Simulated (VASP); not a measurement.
All values below come from LDA (Ceperley-Alder, Perdew-Zunger), VASP's LDA PAW potentials (set 64) (plane waves; VASP 6.6.1).

VASP input:

KPOINTS:
```
Automatic mesh
0
Gamma
4 4 4
0 0 0
```

### INCAR
```
SYSTEM = CsSnI3
PREC = Accurate
ENCUT = 400
EDIFF = 1E-6
NELM = 100
ALGO = Normal
LREAL = .FALSE.
LASPH = .TRUE.
ISMEAR = 0
SIGMA = 0.05
LMAXMIX = 4
LWAVE = .FALSE.
LCHARG = .FALSE.
IBRION = 2
ISIF = 3
NSW = 60
EDIFFG = -0.02
```

### POSCAR
```
CsSnI3
1
    6.0075534602     0.0000000000    -0.0000000000
    0.0000000000     6.0075534602     0.0000000000
    0.0000000000    -0.0000000000     6.0075534602
Cs Sn I
1 1 3
Direct
  0.5000000000   0.5000000000   0.5000000000
  0.0000000000   0.0000000000   0.0000000000
  0.5000000000   0.0000000000   0.0000000000
  0.0000000000   0.5000000000   0.0000000000
  0.0000000000   0.0000000000   0.5000000000
```

POTCAR, in this order: Cs_sv Sn_d I (LDA.64 set). Program: vasp_std.

The resulting files:

### OSZICAR
```
       N       E                     dE             d eps       ncg     rms          rms(c)
DAV:   1     0.322090981420E+03    0.32209E+03   -0.15980E+04   520   0.126E+03
DAV:   2     0.181270158448E+02   -0.30396E+03   -0.29837E+03   640   0.289E+02
DAV:   3    -0.149385478200E+02   -0.33066E+02   -0.32945E+02   604   0.113E+02
DAV:   4    -0.161625040791E+02   -0.12240E+01   -0.12226E+01   694   0.264E+01
DAV:   5    -0.161990286232E+02   -0.36525E-01   -0.36514E-01   752   0.395E+00    0.530E+00
DAV:   6    -0.160282148420E+02    0.17081E+00   -0.30659E-01   702   0.325E+00    0.347E+00
DAV:   7    -0.160031436028E+02    0.25071E-01   -0.23681E-01   690   0.218E+00    0.724E-01
DAV:   8    -0.159999203878E+02    0.32232E-02   -0.39029E-02   614   0.134E+00    0.258E-01
DAV:   9    -0.159998406821E+02    0.79706E-04   -0.16732E-03   692   0.289E-01    0.887E-02
DAV:  10    -0.159998475787E+02   -0.68966E-05   -0.29646E-04   696   0.105E-01    0.415E-02
DAV:  11    -0.159998362780E+02    0.11301E-04   -0.10277E-04   698   0.701E-02    0.200E-02
DAV:  12    -0.159998353644E+02    0.91363E-06   -0.11413E-05   624   0.181E-02    0.145E-02
DAV:  13    -0.159998353430E+02    0.21405E-07   -0.41980E-07   430   0.411E-03
   1 F= -.15999835E+02 E0= -.15999233E+02  d E =-.159998E+02
       N       E                     dE             d eps       ncg     rms          rms(c)
DAV:   1    -0.161087170001E+02   -0.10888E+00   -0.22243E+00   650   0.139E+01    0.172E+00
DAV:   2    -0.160278042125E+02    0.80913E-01   -0.14511E-01   644   0.353E+00    0.742E-01
DAV:   3    -0.160076140711E+02    0.20190E-01   -0.59254E-02   700   0.200E+00    0.271E-01
DAV:   4    -0.160068643318E+02    0.74974E-03   -0.15697E-03   560   0.265E-01    0.235E-01
DAV:   5    -0.160064886621E+02    0.37567E-03   -0.60114E-04   776   0.194E-01    0.584E-02
DAV:   6    -0.160064720564E+02    0.16606E-04   -0.11243E-04   632   0.102E-01    0.108E-02
DAV:   7    -0.160064713815E+02    0.67492E-06   -0.46394E-06   608   0.129E-02
   2 F= -.16006471E+02 E0= -.16005868E+02  d E =-.663604E-02
```

OUTCAR:
```
------------------------ aborting loop because EDIFF is reached ----------------------------------------
  FORCE on cell =-STRESS in cart. coord.  units (eV):
  Direction    XX          YY          ZZ          XY          YZ          ZX
  --------------------------------------------------------------------------------------
  Total        0.0805734      0.0805734      0.0805734     -0.0000000     -0.0000000      0.0000000
  in kB        0.5845216      0.5845216      0.5845216     -0.0000000     -0.0000000      0.0000000
  external PRESSURE =       0.5845216 kB  Pullay stress =       0.0000000 kB
  volume of cell :      220.85
      direct lattice vectors                 reciprocal lattice vectors
     6.044595890  0.000000000  0.000000000     0.165437031 -0.000000000  0.000000000
     0.000000000  6.044595890  0.000000000    -0.000000000  0.165437031  0.000000000
    -0.000000000 -0.000000000  6.044595890    -0.000000000 -0.000000000  0.165437031
 POSITION                                       TOTAL-FORCE (eV/Angst)
 -----------------------------------------------------------------------------------
      3.02230      3.02230      3.02230         0.000000     -0.000000      0.000000
      0.00000      0.00000      0.00000        -0.000000      0.000000      0.000000
      3.02230      0.00000      0.00000        -0.000000      0.000000      0.000000
      0.00000      3.02230      0.00000        -0.000000      0.000000      0.000000
     -0.00000     -0.00000      3.02230        -0.000000     -0.000000      0.000000
 -----------------------------------------------------------------------------------
    total drift:                               -0.000000      0.000000     -0.000000
  FREE ENERGIE OF THE ION-ELECTRON SYSTEM (eV)
  ---------------------------------------------------
  free  energy   TOTEN  =       -16.0064713815 eV

  energy  without entropy=      -16.0052641858  energy(sigma->0) =      -16.00586778

 reached required accuracy - stopping structural energy minimisation
```
(Selected blocks of OUTCAR.)

File CONTCAR:
```
CsSnI3
   1.00000000000000
     6.0445958896313048    0.0000000000000000    0.0000000000000000
     0.0000000000000000    6.0445958896313048    0.0000000000000000
    -0.0000000000000000   -0.0000000000000000    6.0445958896313048
  Cs              Sn              I
     1     1     3
Direct
     0.5000000000000000    0.5000000000000000    0.5000000000000000
     0.0000000000000000    0.0000000000000000    0.0000000000000000
     0.5000000000000000    0.0000000000000000    0.0000000000000000
     0.0000000000000000    0.5000000000000000    0.0000000000000000
     0.0000000000000000    0.0000000000000000    0.5000000000000000
```

The structure comes from a computed database's CsSnI3 entry (Pm-3m); how it stands against other phases isn't given here. This run relaxes it. Symmetry was kept, so distortions that lower it aren't found. The start is the result of an earlier pass.
